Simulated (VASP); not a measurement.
Here is a VASP 6.6.1 calculation.

Contents of INCAR:

```
ALGO = Normal
EDIFF = 1E-6
ENCUT = 520
ISIF = 2
ISMEAR = 0
KPAR = 8
LASPH = T
LCHARG = F
LMIXTAU = T
LREAL = F
LWAVE = F
METAGGA = R2SCAN
NBANDS = 39
NELM = 150
PREC = Accurate
SIGMA = 0.1
```

The input KPOINTS:

```
k-points
0
Gamma
  6 6 4
```

The input POSCAR:

```
Sb2TeO2                                 
1.0
    4.1025148983     -0.0118450734      0.0001213268
   -0.1689153753      4.1028827073     -0.0076867966
   -0.3357421943     -0.3428555977     12.4344446761
  Sb              Te              O             
     4     2     4
Direct
     0.5914039563658338    0.4105420353278896    0.8458321825793512
     0.0780197076820251    0.8957627797396797    0.6578533400325959
     0.0374389193220971    0.0867948416274394    0.3495996052498724
     0.4025074616107409    0.4494165359407354    0.1542314804567662
     0.9736340651024190    0.0320562552292119    0.0023762287711863
     0.4569746138070616    0.5112424385349105    0.5020818660084679
     0.9968846405318185    0.4912420065003750    0.7520060542842175
     0.4977215578758667    0.9901498335532208    0.7520251822596722
     0.4390976883118640    0.0491776547278536    0.2519815808670437
     0.9946723993902834    0.4931838088186863    0.2520997494908390
```

Potentials or basis: VASP PAW PBE potentials, release 64 (Sb, Te, O).

Command:

```bash
$ cat potpaw_PBE.64/Sb/POTCAR potpaw_PBE.64/Te/POTCAR potpaw_PBE.64/O/POTCAR > POTCAR
$ mpirun -np 8 vasp_std > vasp.out
```

Problem. Estimate the band gap on the k mesh.

Solution. 0.73 eV, indirect (least direct gap 1.33 eV).

Problem. Predict the largest force.

Solution. 0.601 eV/Å.

Problem. What does it give for the pressure?

Solution. -2.4 GPa.

Forces on the atoms (eV/Å):
```
Sb   0.303 -0.284 -0.368
Sb   0.296 -0.287  0.372
Sb   0.323  0.312 -0.399
Sb  -0.295 -0.337  0.392
Te   0.000  0.121 -0.016
Te  -0.120 -0.003  0.015
O   -0.236  0.225  0.000
O   -0.238  0.226 -0.001
O   -0.338  0.323  0.002
O    0.304 -0.297  0.002
```

Caveat: the PAW data sets were made with another functional, which shifts forces and pressure a little; spin-orbit coupling is left out, which moves the levels of the heavy elements. r2SCAN opens gaps a little over a GGA but as a rule still falls short of measured ones.

The r2SCAN single point behind this (10 atoms in its input) took 3.3 min (wall time) on 8 MPI ranks of Intel Xeon Platinum 8559C (Emerald Rapids). The host was shared with other jobs, which can slow a run.
